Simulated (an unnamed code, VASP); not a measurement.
# Cross-check of Hf (ladder Hf chain) between VASP and the unnamed code, part 2 of 2

One calculation is typed for both programs; each brings its own data sets. How far apart do they land? Of the first pair: The structure shown is the start of the unnamed-code relaxation below; VASP solves that cell, so the two are compared at the walk's first step.

VASP 6.6.1 and the unnamed code.

So far: Starting point; the unnamed code: relaxation, r2SCAN.

### 3. VASP: single point, r2SCAN, start cell, pair 1

Level of this step: r2SCAN, spin-polarised from a ferromagnetic start; plane waves and PAW (Hf_pv) (VASP).

The same cell, functional, mesh and smearing now go to VASP, with its own data sets.

Lines of VASP's logs that name or quote its potential files are left out.

The input, INCAR:

```
SYSTEM = Hf
PREC = Accurate
ENCUT = 440
EDIFF = 1E-06
NELM = 200
ISMEAR = -1
SIGMA = 0.05
LREAL = .FALSE.
ALGO = Normal
METAGGA = R2SCAN
LASPH = .TRUE.
NBANDS = 18
ISPIN = 2
MAGMOM = 0.02 0.02
LMAXMIX = 4
LORBIT = 11
LWAVE = .FALSE.
LCHARG = .FALSE.
ISIF = 2
GGA_COMPAT = .FALSE.
LMIXTAU = .TRUE.
KPAR = 2
```

The input, POSCAR:

```
Hf
1.0
    9.0000000000      0.0000000000      0.0000000000
    0.0000000000      7.5000000000      0.0000000000
    0.0000000000      0.0000000000      3.4247500000
Hf
2
Direct
    0.3374444444      0.5000000000      0.0000000000
    0.6625555556      0.5000000000      0.5000000000
```

The input, KPOINTS:

```
Automatic mesh
0
Gamma
1 1 24
0 0 0
```

The projector-augmented-wave data sets are Hf_pv (PBE family, release 64).

Started as:

```bash
mpirun -np 2 vasp_std
```

Numbers of over 12 decimals in the logs are rounded to 6 here.

Output:

```text
[banner, memory and clock lines left out]
running    2 mpi-ranks, on    1 nodes
 distrk:  each k-point on    1 cores,    2 groups
 distr:  one band on    1 cores,    1 groups

 POSCAR found type information on POSCAR Hf
 POSCAR found :  1 types and       2 ions
|                                                                             |
|               ----> ADVICE to this user running VASP <----                  |
|                                                                             |
|     You enforced a specific xc type in the INCAR file but a different       |
|     [... a line on the potential file left out ...]
|     I HOPE YOU KNOW WHAT YOU ARE DOING!                                     |
|                                                                             |

 LDA part: xc-table for (None), standard interpolation
 POSCAR, INCAR and KPOINTS ok, starting setup
 FFT: planning ... GRIDC
 FFT: planning ... GRID_SOFT
 FFT: planning ... GRID
 WAVECAR not read
 entering main loop
       N       E                     dE             d eps       ncg     rms          rms(c)
DAV:   1    -0.445374089454E+02   -0.44537E+02   -0.93679E+03  1232   0.712E+02
DAV:   2    -0.859519743529E+02   -0.41415E+02   -0.40501E+02  1286   0.139E+02
DAV:   3    -0.891544264444E+02   -0.32025E+01   -0.30776E+01  1278   0.250E+01
DAV:   4    -0.892615322984E+02   -0.10711E+00   -0.10534E+00  1414   0.493E+00
DAV:   5    -0.892644950514E+02   -0.29628E-02   -0.29553E-02  1400   0.634E-01    0.333E+01
DAV:   6    -0.836268324217E+02    0.56377E+01   -0.28451E+00   972   0.969E+00    0.145E+01
DAV:   7    -0.804922496378E+02    0.31346E+01   -0.25449E+00  1048   0.733E+00    0.302E+00
DAV:   8    -0.829001166260E+02   -0.24079E+01   -0.16570E+00   962   0.599E+00    0.497E+00
DAV:   9    -0.820633064564E+02    0.83681E+00   -0.17136E-01  1094   0.390E+00    0.362E+00
DAV:  10    -0.816378649070E+02    0.42544E+00   -0.46138E-02  1040   0.149E+00    0.264E+00
DAV:  11    -0.818620406565E+02   -0.22418E+00   -0.99104E-02   974   0.276E+00    0.185E+00
DAV:  12    -0.817589290661E+02    0.10311E+00   -0.11675E-01   944   0.281E+00    0.176E+00
DAV:  13    -0.816362568381E+02    0.12267E+00   -0.47088E-02   962   0.156E+00    0.976E-01
DAV:  14    -0.816157186457E+02    0.20538E-01   -0.88589E-03   996   0.632E-01    0.133E+00
[...]
DAV:  25    -0.816585547603E+02   -0.41577E-02   -0.22657E-03   936   0.307E-01    0.954E-02
DAV:  26    -0.816597238896E+02   -0.11691E-02   -0.54887E-04  1080   0.112E-01    0.347E-02
DAV:  27    -0.816599816926E+02   -0.25780E-03   -0.47722E-04  1068   0.112E-01    0.710E-02
DAV:  28    -0.816598824781E+02    0.99214E-04   -0.15887E-04   948   0.826E-02    0.439E-02
DAV:  29    -0.816600492904E+02   -0.16681E-03   -0.12251E-04   960   0.529E-02    0.459E-02
DAV:  30    -0.816602716732E+02   -0.22238E-03   -0.15448E-04   936   0.573E-02    0.317E-02
DAV:  31    -0.816602881038E+02   -0.16431E-04   -0.21322E-05  1060   0.230E-02    0.254E-02
DAV:  32    -0.816602885771E+02   -0.47334E-06   -0.10424E-06  1090   0.401E-03
   1 F= -.81660289E+02 E0= -.81634356E+02  d E =-.518648E-01  mag=     0.0094
```

Hardware: 2 MPI ranks of Intel Xeon Platinum 8375C at 2.90GHz (Ice Lake), shared host.

Parts of OUTCAR (step 3):

```text
ion  position               nearest neighbor table
   1  0.337  0.500  0.000-   2 3.39   2 3.39
   2  0.663  0.500  0.500-   1 3.39   1 3.39

  LATTYP: Found a simple orthorhombic cell.
 ALAT       =     3.4247500000
 B/A-ratio  =     2.1899408716
 C/A-ratio  =     2.6279290459

 Subroutine GETGRP returns: Found  8 space group operations
 (whereof  4 operations were pure point group operations)

The static configuration has the point symmetry C_2v.
 The point group associated with its full space group is D_2h.

 Found     13 irreducible k-points:

   k-points           NKPTS =     13   k-points in BZ     NKDIM =     13   number of bands    NBANDS=     18

   dimension x,y,z NGX =    64 NGY =   54 NGZ =   24
   dimension x,y,z NGXF=   128 NGYF=  108 NGZF=   48

   ENCUT  =  440.0 eV  32.34 Ry    5.69 a.u.  15.39 12.83  5.86*2*pi/ulx,y,z

   NELECT =      20.0000    total number of electrons

 k-points in reciprocal lattice and weights: Automatic mesh
   0.00000000  0.00000000  0.00000000       0.042
   0.00000000  0.00000000  0.04166667       0.083
   0.00000000  0.00000000  0.08333333       0.083
   0.00000000  0.00000000  0.12500000       0.083
   0.00000000  0.00000000  0.16666667       0.083
   0.00000000  0.00000000  0.20833333       0.083
   0.00000000  0.00000000  0.25000000       0.083
   0.00000000  0.00000000  0.29166667       0.083
   0.00000000  0.00000000  0.33333333       0.083
   0.00000000  0.00000000  0.37500000       0.083
   0.00000000  0.00000000  0.41666667       0.083
   0.00000000  0.00000000  0.45833333       0.083
   0.00000000  0.00000000  0.50000000       0.042

 average (electrostatic) potential at core
       1 -51.1514       2 -51.1514

 E-fermi :  -1.4330

 spin component 1
 k-point     1 :       0.0000    0.0000    0.0000
  band No.  band energies     occupation
    ...
      5     -34.3706      1.00000
      6     -34.3345      1.00000
      7      -5.7223      1.00000
      8      -3.9950      1.00000
      9      -1.6893      0.99410
     10      -1.2544      0.02733
     11      -1.0828      0.00091
     12      -1.0592      0.00057
     13      -0.6365      0.00000
     14      -0.3869      0.00000
    ...

 k-point     2 :       0.0000    0.0000    0.0417
  band No.  band energies     occupation
    ...
      5     -34.3734      1.00000
      6     -34.3377      1.00000
      7      -5.6874      1.00000
      8      -3.9541      1.00000
      9      -1.6819      0.99316
     10      -1.2377      0.01975
     11      -1.0734      0.00075
     12      -1.0656      0.00064
     13      -0.6471      0.00000
     14      -0.4044      0.00000
    ...

 k-point     3 :       0.0000    0.0000    0.0833
  band No.  band energies     occupation
    ...
      5     -34.3816      1.00000
      6     -34.3472      1.00000
      7      -5.5833      1.00000
      8      -3.8325      1.00000
      9      -1.6615      0.98975
     10      -1.1943      0.00839
     11      -1.0925      0.00110
     12      -1.0532      0.00050
     13      -0.6615      0.00000
     14      -0.4629      0.00000
    ...

 k-point     4 :       0.0000    0.0000    0.1250
  band No.  band energies     occupation
    ...
      5     -34.3946      1.00000
      6     -34.3622      1.00000
      7      -5.4130      1.00000
      8      -3.6339      1.00000
      9      -1.6340      0.98239
     10      -1.1634      0.00453
     11      -1.1575      0.00404
     12      -1.0262      0.00029
     13      -0.6295      0.00000
     14      -0.5588      0.00000
    ...

 k-point     5 :       0.0000    0.0000    0.1667
  band No.  band energies     occupation
    ...
      5     -34.4112      1.00000
      6     -34.3817      1.00000
      7      -5.1811      1.00000
      8      -3.3651      1.00000
      9      -1.6107      0.97218
     10      -1.2696      0.03674
     11      -1.2202      0.01398
     12      -0.9469      0.00006
     13      -0.7028      0.00000
     14      -0.6159      0.00000
    ...

 k-point     6 :       0.0000    0.0000    0.2083
  band No.  band energies     occupation
    ...
      5     -34.4301      1.00000
      6     -34.4043      1.00000
      7      -4.8945      1.00000
      8      -3.0384      1.00000
      9      -1.6066      0.96990
     10      -1.4126      0.39977
     11      -1.3338      0.12100
     12      -0.8799      0.00002
     13      -0.8287      0.00001
     14      -0.6593      0.00000
    ...

  Total       -7.5513457      0.0162073    -11.4576057      0.0000000      0.0000000      0.0000000
  in kB      -52.3362124      0.1123279    -79.4093806      0.0000000      0.0000000      0.0000000
  external PRESSURE =     -43.8777550 kB  Pullay stress =       0.0000000 kB

  energy-cutoff  :      440.00
  volume of cell :      231.17
      direct lattice vectors                 reciprocal lattice vectors
     9.000000000  0.000000000  0.000000000     0.111111111  0.000000000  0.000000000
     0.000000000  7.500000000  0.000000000     0.000000000  0.133333333  0.000000000
     0.000000000  0.000000000  3.424750000     0.000000000  0.000000000  0.291992116

 POSITION                                       TOTAL-FORCE (eV/Angst)
 -----------------------------------------------------------------------------------
      3.03700      3.75000      0.00000         2.693437      0.000000      0.000000
      5.96300      3.75000      1.71237        -2.693437      0.000000      0.000000
 -----------------------------------------------------------------------------------
    total drift:                                0.000000      0.000000      0.000000

  FREE ENERGIE OF THE ION-ELECTRON SYSTEM (eV)
  ---------------------------------------------------
  free  energy   TOTEN  =       -81.6602885771 eV

  energy  without entropy=      -81.6084238198  energy(sigma->0) =      -81.63435620

 total charge
# of ion       s       p       d       tot
------------------------------------------
    1        0.424   6.069   1.290   7.782
    2        0.424   6.069   1.290   7.782
--------------------------------------------------
tot          0.847  12.137   2.580  15.564

 magnetization (x)
# of ion       s       p       d       tot
------------------------------------------
    1       -0.000   0.001   0.003   0.003
    2       -0.000   0.001   0.003   0.003
--------------------------------------------------
tot         -0.000   0.001   0.006   0.007

[... 6 further parts left out ...]
```

Harder data sets than Hf_pv exist (the GW ones), and pressures, volumes and forces can shift noticeably with them.

### 4. Comparison

Known differences besides the potentials themselves: VASP starts from the moments at which the unnamed code ended; VASP keeps PBE cores, the unnamed code makes them for the functional; the data sets hold 52 valence electrons in the unnamed code (on its default PAW (the set named soft_2) files) and 20 in VASP; the cutoff is 500 eV in the unnamed code and 440 eV in VASP. Total energies have different zeros and are not compared.

Forces (eV/Å; atoms numbered as in POSCAR):

```
atom       unnamed x, y, z          VASP x, y, z
 Hf1   2.192, 0.000, 0.000   2.693, 0.000, 0.000
 Hf2  -2.192, 0.000, 0.000  -2.693, 0.000, 0.000
```

The forces differ by 290 meV/Å r.m.s., which is 18.6 % of the r.m.s. force of 1.555 eV/Å (both taken over all components). VASP's last cycles still show a density residual of 3e-03, so its state may not be settled. Moments aren't recorded for both runs of this pair, so they may hold unlike magnetic states.

### 5. What the set-up changes

Further runs change the set-up of one program: the unnamed code's method, potentials or start, or VASP's data sets, cutoff or form of LDA. The table gives that difference for each run.

```
                                                 run  r.m.s. force difference (meV/Å)
                                            as above                              290
VASP with the data sets Hf_sv and a cutoff of 580 eV                              288
```

### 6. The unnamed code: relaxation, r2SCAN

This run makes the geometry at which the two programs are then compared. The cell compared in this pair holds 193.43 Å³, against 231.17 Å³ for the pair before.

The structure compared here is the end of the unnamed-code relaxation.

This is the run of step 2 again, met here at its other cell.

### 7. VASP: single point, r2SCAN, cell relaxed in part, pair 2

The same cell, functional, mesh and smearing now go to VASP, with its own data sets.

Changes to INCAR since step 3:

```diff
@@ -2,3 +2,3 @@
 PREC = Accurate
-ENCUT = 440
+ENCUT = 550
 EDIFF = 1E-06
```

The input, POSCAR:

```
Hf
1.0
    9.0000000000      0.0000000000      0.0000000000
    0.0000000000      7.5000000000      0.0000000000
    0.0000000000      0.0000000000      2.8656531359
Hf
2
Direct
    0.3743649560      0.5000000000      0.0000000000
    0.6256350440      0.5000000000      0.5000000000
```

KPOINTS is that of step 3.

Started as:

```bash
mpirun -np 2 vasp_std
```

Output:

```text
[banner, memory and clock lines left out]
running    2 mpi-ranks, on    1 nodes
[...]
[... a notice as in an earlier step ...]

 LDA part: xc-table for (None), standard interpolation
 POSCAR, INCAR and KPOINTS ok, starting setup
[...]
entering main loop
       N       E                     dE             d eps       ncg     rms          rms(c)
DAV:   1    -0.306295954973E+02   -0.30630E+02   -0.10562E+04  1200   0.868E+02
DAV:   2    -0.877851354375E+02   -0.57156E+02   -0.54666E+02  1276   0.167E+02
DAV:   3    -0.924213096767E+02   -0.46362E+01   -0.45180E+01  1234   0.317E+01
DAV:   4    -0.925058818667E+02   -0.84572E-01   -0.83878E-01  1254   0.494E+00
[...]
DAV:  40    -0.843037783967E+02   -0.46408E-05   -0.11565E-06   818   0.500E-03    0.402E-03
DAV:  41    -0.843037804166E+02   -0.20199E-05   -0.60028E-07   906   0.395E-03    0.230E-03
DAV:  42    -0.843037797718E+02    0.64478E-06   -0.14086E-07   714   0.201E-03
   1 F= -.84303780E+02 E0= -.84291298E+02  d E =-.249630E-01  mag=     0.0018
```

OUTCAR, selected parts (step 7):

```text
  Total        1.0221617     -0.1575882     -0.1444029      0.0000000      0.0000000      0.0000000
  in kB        8.4664784     -1.3052896     -1.1960768      0.0000000      0.0000000      0.0000000
  external PRESSURE =       1.9883707 kB  Pullay stress =       0.0000000 kB

 POSITION                                       TOTAL-FORCE (eV/Angst)
 -----------------------------------------------------------------------------------
      3.36928      3.75000      0.00000         0.119388      0.000000      0.000000
      5.63072      3.75000      1.43283        -0.119388      0.000000      0.000000
 -----------------------------------------------------------------------------------
    total drift:                               -0.000000      0.000000      0.000000

  FREE ENERGIE OF THE ION-ELECTRON SYSTEM (eV)
  ---------------------------------------------------
  free  energy   TOTEN  =       -84.3037797718 eV

  energy  without entropy=      -84.2788167481  energy(sigma->0) =      -84.29129826

 magnetization (x)
# of ion       s       p       d       tot
------------------------------------------
    1       -0.000   0.000   0.000   0.000
    2       -0.000   0.000   0.000   0.000
--------------------------------------------------
tot         -0.000   0.000   0.001   0.001

[... 1 part as in an earlier step ...]

[... 2 further parts left out ...]
[key lines of the parts left out:]
E-fermi :  -1.4731
```

### 8. Differences

What differs besides the data sets and the points named for the pairs above, as far as they apply: the data sets hold 52 valence electrons in the unnamed code (on its default PAW (the set named soft_2) files) and 20 in VASP; the cutoff is 500 eV in the unnamed code and 550 eV in VASP; the unnamed code's pressure holds a Pulay correction, VASP's none. Total energies have different zeros and are not compared.

Compared:

```
         quantity  unnamed  VASP  difference
   pressure (GPa)    0.30  0.20       +0.10
total moment (μB)    0.19  0.00       +0.19
```

Forces (eV/Å; atoms numbered as in POSCAR):

```
atom       unnamed x, y, z          VASP x, y, z
 Hf1   0.002, 0.000, 0.000   0.119, 0.000, 0.000
 Hf2  -0.002, 0.000, 0.000  -0.119, 0.000, 0.000
```

The forces differ by 68 meV/Å r.m.s., where the r.m.s. force is 0.001 eV/Å in the unnamed code and 0.069 eV/Å in VASP: the atoms lie near their places of rest in the unnamed code, so a percentage would say little (all taken over all components).

### 9. Outcome

- r.m.s. force difference (single point, r2SCAN, start cell, pair 1): 19 % of the r.m.s. force
- r.m.s. force difference (single point, r2SCAN, cell relaxed in part, pair 2): 68 meV/Å

In words: The r.m.s. force difference is 19 % of the r.m.s. force (single point, r2SCAN, start cell, pair 1), beyond the 3 % picked in this series as the mark of a large difference. The data sets hold unlike numbers of valence electrons (52 in the unnamed code and 20 in VASP), so part of the differences may come from the potentials. For single point, r2SCAN, start cell, pair 1, no further run moves any of the tabulated differences by more than a quarter of its size. What causes the difference of the single point, r2SCAN, cell relaxed in part, pair 2 pair stays open here. How closely two codes agree says nothing of how well the functional describes the real material.

[Lines on the potential files, build, host, timing and source positions are cut from VASP's logs without a mark.]

[Logs are printed without paths, hosts, clocks, repeated set-up lines and the standing remarks that a program may print on its own settings, such as how far it seeks lower states.]

[Hosts, paths, dates, database ids (printed as entryN), source tags and the programs' standing remarks are cut or masked in the printed files.]

[VASP runs that did not converge can be left out without a line of their own.]
